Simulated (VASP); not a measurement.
## AlFe with optB86b-vdW: from relaxation to properties

Aim: relax AlFe, then compute properties on the relaxed cell. The steps: magnetic order: ferromagnetic, magnetic order: antiferromagnetic, q = (0, 0, 1/2), magnetic order: antiferromagnetic, q = (1/2, 1/2, 1/2), magnetic order: antiferromagnetic, q = (1/2, 1/2, 0), the orders side by side, full relaxation (optB86b-vdW), second relaxation, single point with fields (optB86b-vdW), band structure (optB86b-vdW), total and projected DOS (optB86b-vdW), volume scan with optB86b-vdW, fit for optB86b-vdW and band structure (optB86b-vdW), changed input. The start is a cell from a database of measured crystal structures.

Method: optB86b-vdW, spin-polarised from a ferromagnetic start (one magnetic atom a cell); plane waves and PAW (Al, Fe), in the first sound run; inputs show where later runs differ, in VASP 6.6.1.

### 1. The starting structure

Symmetry: Pm-3m, No. 221, cubic system. The conventional cell has a = 2.910 Å, b = 2.910 Å, c = 2.910 Å, α = 90.00°, β = 90.00°, γ = 90.00°. Nearest to Al lie 8 Fe at 2.52 Å. Nearest to Fe lie 8 Al at 2.52 Å. Farther neighbours are not listed.

### 2. Magnetic order: ferromagnetic

The properties of a magnet depend on its order, so a few collinear patterns are compared first on the cell as listed, beginning with all moments parallel. optB86b-vdW pairs nonlocal correlation with a less repulsive exchange of B86b form. LUSE_VDW switches on a nonlocal correlation term for dispersion.

File INCAR:

```
SYSTEM = AlFe
PREC = Accurate
ENCUT = 400
EDIFF = 1E-06
NELM = 100
ISMEAR = 1
SIGMA = 0.2
LREAL = .FALSE.
ALGO = Normal
GGA = MK
AGGAC = 0
LUSE_VDW = .TRUE.
PARAM1 = 0.1234
PARAM2 = 1
LASPH = .TRUE.
NBANDS = 14
ISPIN = 2
MAGMOM = 0 3
LMAXMIX = 4
LORBIT = 11
LWAVE = .FALSE.
LCHARG = .FALSE.
KPAR = 4
ISIF = 2
```

File POSCAR:

```
AlFe
1.0
    2.9100000000      0.0000000000      0.0000000000
    0.0000000000      2.9100000000      0.0000000000
    0.0000000000      0.0000000000      2.9100000000
Al Fe
1 1
Direct
    0.0000000000      0.0000000000      0.0000000000
    0.5000000000      0.5000000000      0.5000000000
```

File KPOINTS:

```
Automatic mesh
0
Gamma
8 8 8
0 0 0
```

PAW data sets: Al and Fe (PBE family, release 64).

Launch:

```
mpirun -np 4 vasp_std
```

What it wrote:

```text
[banner, memory and clock lines left out]
running    4 mpi-ranks, on    1 nodes
 distrk:  each k-point on    1 cores,    4 groups
 distr:  one band on    1 cores,    1 groups

 POSCAR found type information on POSCAR AlFe
 POSCAR found :  2 types and       2 ions
|                                                                             |
|               ----> ADVICE to this user running VASP <----                  |
|                                                                             |
|     You have switched on vdW-DFT.                                           |
|     This routine was written and supplied by Jiri Klimes. We recommend      |
|     that you carefully read and cite the following publications:            |
|       J. Klimes, D.R. Bowler, A. Michelides                                 |
|          J. Phys.: Cond Matt. 22 022201 (2010)                              |
|       J. Klimes, D.R. Bowler, A. Michelides                                 |
|          Phys. Rev. B. 83, 195131 (2011)                                    |
|     and references therein.                                                 |
|                                                                             |

|                                                                             |
|               ----> ADVICE to this user running VASP <----                  |
|                                                                             |
|     You enforced a specific xc type in the INCAR file but a different       |
|     [... a line on the potential file left out ...]
|     I HOPE YOU KNOW WHAT YOU ARE DOING!                                     |
|                                                                             |

 LDA part: xc-table for (Slater+PW92), standard interpolation
 POSCAR, INCAR and KPOINTS ok, starting setup
 FFT: planning ... GRIDC
 FFT: planning ... GRID_SOFT
 FFT: planning ... GRID
 WAVECAR not read
 entering main loop
       N       E                     dE             d eps       ncg     rms          rms(c)
DAV:   1     0.278144445395E+02    0.27814E+02   -0.39150E+03  2032   0.647E+02
DAV:   2    -0.933782997870E+01   -0.37152E+02   -0.33018E+02  2050   0.131E+02
DAV:   3    -0.104263998712E+02   -0.10886E+01   -0.10709E+01  2614   0.254E+01
DAV:   4    -0.104426600131E+02   -0.16260E-01   -0.16255E-01  2264   0.283E+00
DAV:   5    -0.104431601729E+02   -0.50016E-03   -0.50015E-03  2656   0.545E-01    0.139E+01
DAV:   6    -0.122183895481E+02   -0.17752E+01   -0.43157E+01  2284   0.785E+01    0.171E+01
DAV:   7    -0.916153171477E+01    0.30569E+01   -0.25044E+01  2286   0.512E+01    0.307E+00
DAV:   8    -0.914170372351E+01    0.19828E-01   -0.19523E-01  2422   0.369E+00    0.154E+00
DAV:   9    -0.913418547355E+01    0.75182E-02   -0.12399E-02  2718   0.124E+00    0.109E+00
DAV:  10    -0.913209955174E+01    0.20859E-02   -0.32644E-03  2302   0.647E-01    0.226E-01
DAV:  11    -0.913230295692E+01   -0.20341E-03   -0.17994E-04  2558   0.117E-01    0.958E-02
DAV:  12    -0.913230016483E+01    0.27921E-05   -0.20158E-05  2564   0.475E-02    0.541E-02
DAV:  13    -0.913230188017E+01   -0.17153E-05   -0.65700E-06  2232   0.242E-02    0.119E-02
DAV:  14    -0.913230214283E+01   -0.26266E-06   -0.80945E-07  1220   0.836E-03
   1 F= -.91323021E+01 E0= -.91322349E+01  d E =-.201791E-03  mag=     0.7577
```

Wall time 10 s (4 MPI ranks of AMD EPYC 9R45, shared host); peak memory 0.84 GiB.

Lines that name or quote the potential files are left out of all logs, and their timing lines are given in words.

From OUTCAR (step 2):

```text
ion  position               nearest neighbor table
   1  0.000  0.000  0.000-   2 2.52   2 2.52   2 2.52   2 2.52   2 2.52   2 2.52   2 2.52   2 2.52

  LATTYP: Found a simple cubic cell.
 ALAT       =     2.9100000000

 Subroutine GETGRP returns: Found 48 space group operations
 (whereof 48 operations were pure point group operations)

The static configuration has the point symmetry O_h .

 Found     35 irreducible k-points:

   k-points           NKPTS =     35   k-points in BZ     NKDIM =     35   number of bands    NBANDS=     14

   dimension x,y,z NGX =    20 NGY =   20 NGZ =   20
   dimension x,y,z NGXF=    40 NGYF=   40 NGZF=   40

   ENCUT  =  400.0 eV  29.40 Ry    5.42 a.u.   4.75  4.75  4.75*2*pi/ulx,y,z

   NELECT =      11.0000    total number of electrons

 k-points in reciprocal lattice and weights: Automatic mesh
   0.00000000  0.00000000  0.00000000       0.002
   0.12500000  0.00000000  0.00000000       0.012
   0.25000000  0.00000000  0.00000000       0.012
   0.37500000  0.00000000  0.00000000       0.012
   0.50000000  0.00000000  0.00000000       0.006
   0.12500000  0.12500000  0.00000000       0.023
   0.25000000  0.12500000  0.00000000       0.047
   0.37500000  0.12500000  0.00000000       0.047
   0.50000000  0.12500000  0.00000000       0.023
[...]
0.50000000  0.50000000  0.37500000       0.012
   0.50000000  0.50000000  0.50000000       0.002

 average (electrostatic) potential at core
       1 -71.8106       2 -40.9975

 E-fermi :   7.5905

 spin component 1
 k-point     1 :       0.0000    0.0000    0.0000
  band No.  band energies     occupation
    ...
      2       5.1516      1.00000
      3       5.1516      1.00000
      4       7.1787      1.00657
      5       7.1787      1.00657
      6       7.1787      1.00657
      7      13.7122      0.00000
      8      13.7122      0.00000
      9      13.7122      0.00000
     10      16.7188      0.00000
     11      16.7188      0.00000
    ...

 k-point     2 :       0.1250    0.0000    0.0000
  band No.  band energies     occupation
    ...
      2       5.1139      1.00000
      3       5.2303      1.00000
      4       7.0229      1.00022
      5       7.0230      1.00022
      6       7.1952      1.00862
      7      11.8193      0.00000
      8      14.1140      0.00000
      9      14.1140      0.00000
     10      16.6648      0.00000
     11      18.3650      0.00000
    ...

 k-point     3 :       0.2500    0.0000    0.0000
  band No.  band energies     occupation
    ...
      2       4.7252      1.00000
      3       5.4286      1.00000
      4       6.6874      1.00000
      5       6.6874      1.00000
      6       7.2353      1.01537
      7       9.5870     -0.00000
      8      15.1969      0.00000
      9      15.1969      0.00000
     10      16.5160      0.00000
     11      19.9961      0.00000
    ...

 k-point     4 :       0.3750    0.0000    0.0000
  band No.  band energies     occupation
    ...
      2       3.4309      1.00000
      3       5.6401      1.00000
      4       6.3939      1.00000
      5       6.3939      1.00000
      6       7.2758      1.02429
      7       8.5376     -0.00000
      8      16.3360      0.00000
      9      16.7572      0.00000
     10      16.7572      0.00000
     11      21.0691      0.00000
    ...

 k-point     5 :       0.5000    0.0000    0.0000
  band No.  band energies     occupation
    ...
      2       1.6959      1.00000
      3       5.7319      1.00000
      4       6.2814      1.00000
      5       6.2814      1.00000
      6       7.2924      1.02807
      7       8.3427     -0.00000
      8      16.2498      0.00000
      9      18.3718      0.00000
     10      18.3718      0.00000
     11      19.1121      0.00000
    ...

 k-point     6 :       0.1250    0.1250    0.0000
  band No.  band energies     occupation
    ...
      2       5.1709      1.00000
      3       5.2357      1.00000
      4       6.8438      1.00000
      5       7.0073      1.00015
      6       7.0803      1.00092
      7      11.8374      0.00000
      8      12.4853      0.00000
      9      14.5049      0.00000
     10      17.4577      0.00000
     11      19.4922      0.00000
    ...

Total vdW correction in eV:      1.9190495

  Total       -1.3227811     -1.3227811     -1.3227811      0.0000000     -0.0000000      0.0000000
  in kB      -86.0041860    -86.0041860    -86.0041860      0.0000000     -0.0000000      0.0000000
  external PRESSURE =     -86.0041860 kB  Pullay stress =       0.0000000 kB

  energy-cutoff  :      400.00
  volume of cell :       24.64
      direct lattice vectors                 reciprocal lattice vectors
     2.910000000  0.000000000  0.000000000     0.343642612  0.000000000  0.000000000
     0.000000000  2.910000000  0.000000000     0.000000000  0.343642612  0.000000000
     0.000000000  0.000000000  2.910000000     0.000000000  0.000000000  0.343642612

 POSITION                                       TOTAL-FORCE (eV/Angst)
 -----------------------------------------------------------------------------------
      0.00000      0.00000      0.00000         0.000000      0.000000      0.000000
      1.45500      1.45500      1.45500         0.000000      0.000000      0.000000
 -----------------------------------------------------------------------------------
    total drift:                               -0.000000      0.000000      0.000000

  FREE ENERGIE OF THE ION-ELECTRON SYSTEM (eV)
  ---------------------------------------------------
  free  energy   TOTEN  =        -9.1323021428 eV

  energy  without entropy=       -9.1321003518  energy(sigma->0) =       -9.13223488

Total vdW correction in eV:      1.9190096

 total charge
# of ion       s       p       d       tot
------------------------------------------
    1        0.394   0.421   0.000   0.815
    2        0.419   0.473   6.470   7.362
--------------------------------------------------
tot          0.813   0.894   6.470   8.177

 magnetization (x)
# of ion       s       p       d       tot
------------------------------------------
    1       -0.008  -0.017   0.000  -0.025
    2        0.001   0.009   0.784   0.795
--------------------------------------------------
tot         -0.007  -0.008   0.784   0.769

[... 6 further parts left out ...]
```

The k-mesh is coarse for a metal. The PAW data sets were made with PBE, which is usual practice but a small mismatch for other functionals. At this level the cell is under a tension of 8.6 GPa, so at these settings it is away from equilibrium.

This step gave:

| Property | Result |
| --- | --- |
| SCF cycles | 14 |
| electrons | 11 |
| bands | 14 |
| irreducible k-points | 35 |
| symmetry operations | 48 |
| free energy (TOTEN) | -9.132 eV |
| energy at zero smearing | -9.132 eV |
| Fermi energy | 7.590 eV |
| pressure | -8.600 GPa |
| moment of the cell, from the last line of the log | 0.7577 μB |
| metallic | yes |

Spin moment in the PAW sphere by atom:

| atom | spin moment in the PAW sphere (μB) |
| --- | --- |
| Al1 | -0.025 |
| Fe2 | 0.795 |

The run ends ferromagnetic with a largest moment of 0.80 μB, and the mesh shows no gap.

### 3. Magnetic order: antiferromagnetic, q = (0, 0, 1/2)

This step: optB86b-vdW, spin-polarised from an antiferromagnetic start; plane waves and PAW (Al, Fe) (VASP 6.6.1).

System of this step: AlFe. Symmetry: Pm-3m, No. 221, cubic system. The conventional cell has a = 2.910 Å, b = 2.910 Å, c = 2.910 Å, α = 90.00°, β = 90.00°, γ = 90.00°. Nearest to Al lie 8 Fe at 2.52 Å. Fe has 8 Al at 2.52 Å nearest. Farther neighbours are not listed.

Next, a pattern with opposite moments, which needs a doubled cell; q is given in the reciprocal vectors of the primitive cell.

Changes to INCAR since step 2:

```diff
@@ -15,5 +15,5 @@
 LASPH = .TRUE.
-NBANDS = 14
+NBANDS = 19
 ISPIN = 2
-MAGMOM = 0 3
+MAGMOM = 0 0 3 -3
 LMAXMIX = 4
```

File POSCAR:

```
AlFe
1.0
    2.9100000000      0.0000000000      0.0000000000
    0.0000000000      2.9100000000      0.0000000000
    0.0000000000      0.0000000000      5.8200000000
Al Fe
2 2
Direct
    0.0000000000      0.0000000000      0.0000000000
    0.0000000000      0.0000000000      0.5000000000
    0.5000000000      0.5000000000      0.2500000000
    0.5000000000      0.5000000000      0.7500000000
```

File KPOINTS:

```
Automatic mesh
0
Gamma
8 8 4
0 0 0
```

Launch:

```
mpirun -np 4 vasp_std
```

What it wrote:

```text
[banner, memory and clock lines left out]
running    4 mpi-ranks, on    1 nodes
 distrk:  each k-point on    1 cores,    4 groups
 distr:  one band on    1 cores,    1 groups

 POSCAR found type information on POSCAR AlFe
 POSCAR found :  2 types and       4 ions
 [... a notice as in an earlier step ...]

 [... a notice as in an earlier step ...]

 LDA part: xc-table for (Slater+PW92), standard interpolation
 POSCAR, INCAR and KPOINTS ok, starting setup
 FFT: planning ... GRIDC
 FFT: planning ... GRID_SOFT
 FFT: planning ... GRID
 WAVECAR not read
 entering main loop
       N       E                     dE             d eps       ncg     rms          rms(c)
DAV:   1     0.104905880835E+03    0.10491E+03   -0.75007E+03  3428   0.965E+02
DAV:   2    -0.167619398793E+02   -0.12167E+03   -0.11464E+03  3423   0.234E+02
DAV:   3    -0.211418314163E+02   -0.43799E+01   -0.42476E+01  4121   0.562E+01
DAV:   4    -0.212470025878E+02   -0.10517E+00   -0.10490E+00  4488   0.767E+00
DAV:   5    -0.212499789149E+02   -0.29763E-02   -0.29759E-02  4225   0.131E+00    0.199E+01
DAV:   6    -0.247979636856E+02   -0.35480E+01   -0.60721E+01  4237   0.122E+02    0.261E+01
DAV:   7    -0.181522837728E+02    0.66457E+01   -0.38359E+01  4089   0.829E+01    0.401E+00
DAV:   8    -0.182222091118E+02   -0.69925E-01   -0.60366E-01  3998   0.619E+00    0.246E+00
DAV:   9    -0.182077287527E+02    0.14480E-01   -0.78916E-02  5054   0.363E+00    0.128E+00
DAV:  10    -0.182063180831E+02    0.14107E-02   -0.17874E-02  5197   0.155E+00    0.495E-01
DAV:  11    -0.182062350415E+02    0.83042E-04   -0.32816E-03  4896   0.593E-01    0.144E-01
DAV:  12    -0.182062814609E+02   -0.46419E-04   -0.29224E-04  4898   0.229E-01    0.124E-01
DAV:  13    -0.182062685166E+02    0.12944E-04   -0.31983E-05  4978   0.678E-02    0.538E-02
DAV:  14    -0.182062728778E+02   -0.43612E-05   -0.32720E-05  5351   0.678E-02    0.163E-02
DAV:  15    -0.182062721205E+02    0.75726E-06   -0.50009E-06  3635   0.285E-02
   1 F= -.18206272E+02 E0= -.18202746E+02  d E =-.105792E-01  mag=     0.0000
```

Elapsed: 23 s, on 4 MPI ranks; peak memory 1.2 GiB.

OUTCAR, selected parts (step 3):

```text
  LATTYP: Found a simple tetragonal cell.
 ALAT       =     2.9100000000
 C/A-ratio  =     2.0000000000

 Subroutine GETGRP returns: Found 16 space group operations
 (whereof 16 operations were pure point group operations)

The static configuration has the point symmetry D_4h.

 Found     45 irreducible k-points:

   k-points           NKPTS =     45   k-points in BZ     NKDIM =     45   number of bands    NBANDS=     19

   dimension x,y,z NGX =    20 NGY =   20 NGZ =   40
   dimension x,y,z NGXF=    40 NGYF=   40 NGZF=   80

   ENCUT  =  400.0 eV  29.40 Ry    5.42 a.u.   4.75  4.75  9.49*2*pi/ulx,y,z

   NELECT =      22.0000    total number of electrons

 E-fermi :   7.5385

 spin component 1
 k-point     1 :       0.0000    0.0000    0.0000
  band No.  band energies     occupation
    ...
      5       5.3320      1.00000
      6       6.0868      1.00000
      7       6.4766      1.00000
      8       6.4766      1.00000
      9       7.2501      1.03015
     10       7.6954      0.01402
     11       7.6954      0.01402
     12       8.0566     -0.00077
     13       8.6313     -0.00000
     14      13.7276      0.00000
    ...

 k-point     2 :       0.1250    0.0000    0.0000
  band No.  band energies     occupation
    ...
      6       6.1438      1.00000
      7       6.3612      1.00000
      8       6.5080      1.00000
      9       7.1057      1.00454
     10       7.5175      0.58819
     11       7.7160     -0.00920
     12       7.8972     -0.01468
     13       8.6203     -0.00000
     14      11.8859      0.00000
     15      14.1389      0.00000
    ...

 k-point     3 :       0.2500    0.0000    0.0000
  band No.  band energies     occupation
    ...
      6       6.0646      1.00000
      7       6.2515      1.00000
      8       6.5848      1.00000
      9       6.7878      1.00000
     10       7.1229      1.00616
     11       7.5538      0.43548
     12       7.7666     -0.03424
     13       8.5546     -0.00000
     14       9.7647     -0.00000
     15      13.4581      0.00000
    ...

 k-point     4 :       0.3750    0.0000    0.0000
  band No.  band energies     occupation
    ...
      7       6.2046      1.00000
      8       6.5044      1.00000
      9       6.6628      1.00000
     10       6.7555      1.00000
     11       7.2524      1.03060
     12       7.8186     -0.03175
     13       8.3095     -0.00000
     14       8.8986     -0.00000
     15      11.5856      0.00000
     16      12.1181      0.00000
    ...

Total vdW correction in eV:      3.8364831

  Total       -2.7246497     -2.7246497     -2.2228226      0.0000000      0.0000000      0.0000000
  in kB      -88.5752312    -88.5752312    -72.2614076      0.0000000      0.0000000      0.0000000
  external PRESSURE =     -83.1372900 kB  Pullay stress =       0.0000000 kB

  energy-cutoff  :      400.00
  volume of cell :       49.28
      direct lattice vectors                 reciprocal lattice vectors
     2.910000000  0.000000000  0.000000000     0.343642612  0.000000000  0.000000000
     0.000000000  2.910000000  0.000000000     0.000000000  0.343642612  0.000000000
     0.000000000  0.000000000  5.820000000     0.000000000  0.000000000  0.171821306

 POSITION                                       TOTAL-FORCE (eV/Angst)
 -----------------------------------------------------------------------------------
      0.00000      0.00000      0.00000         0.000000      0.000000      0.000000
      0.00000      0.00000      2.91000         0.000000      0.000000      0.000000
      1.45500      1.45500      1.45500        -0.000000     -0.000000      0.000000
      1.45500      1.45500      4.36500        -0.000000     -0.000000      0.000000
 -----------------------------------------------------------------------------------
    total drift:                               -0.000000     -0.000000      0.000000

  FREE ENERGIE OF THE ION-ELECTRON SYSTEM (eV)
  ---------------------------------------------------
  free  energy   TOTEN  =       -18.2062721205 eV

  energy  without entropy=      -18.1956928714  energy(sigma->0) =      -18.20274570

Total vdW correction in eV:      3.8363648

 total charge
# of ion       s       p       d       tot
------------------------------------------
    1        0.394   0.420   0.000   0.815
    2        0.394   0.420   0.000   0.815
    3        0.418   0.476   6.465   7.360
    4        0.418   0.476   6.465   7.360
--------------------------------------------------
tot          1.625   1.794  12.930  16.349

 magnetization (x)
# of ion       s       p       d       tot
------------------------------------------
    1        0.000   0.000   0.000   0.000
    2        0.000   0.000   0.000   0.000
    3        0.002  -0.002   0.790   0.791
    4       -0.002   0.002  -0.790  -0.791
--------------------------------------------------
tot          0.000   0.000  -0.000  -0.000

[... 6 further parts left out ...]
```

At this level the cell is under a tension of 8.3 GPa, so at these settings it is away from equilibrium.

Numbers from this step:

- SCF cycles: 15
- electrons: 22
- bands: 19
- irreducible k-points: 45
- symmetry operations: 16
- free energy (TOTEN): -18.21 eV
- energy at zero smearing: -18.20 eV
- Fermi energy: 7.538 eV
- pressure: -8.314 GPa

Spin moment in the PAW sphere by atom:

| atom | spin moment in the PAW sphere (μB) |
| --- | --- |
| Al1 | 0.000 |
| Al2 | 0.000 |
| Fe3 | 0.791 |
| Fe4 | -0.791 |

The energy lies +15.4 meV an atom from the first pattern. The run ends antiferromagnetic with a largest moment of 0.79 μB, and the mesh shows no gap.

[end of part 1 of 7]

[Lines on the potential files, build, host, timing and source positions are cut from VASP's logs without a mark.]

[Logs are printed without paths, hosts, clocks, repeated set-up lines and the standing remarks that a program may print on its own settings, such as how far it seeks lower states.]

[Hosts, paths, dates, database ids (printed as entryN), source tags and the programs' standing remarks are cut or masked in the printed files.]

[A measured line is paired with the nearest computed mode of its activity, which favours agreement.]

[In band tables of VASP the shares of atoms and orbitals are scaled to a sum of 1 inside the atoms' spheres.]
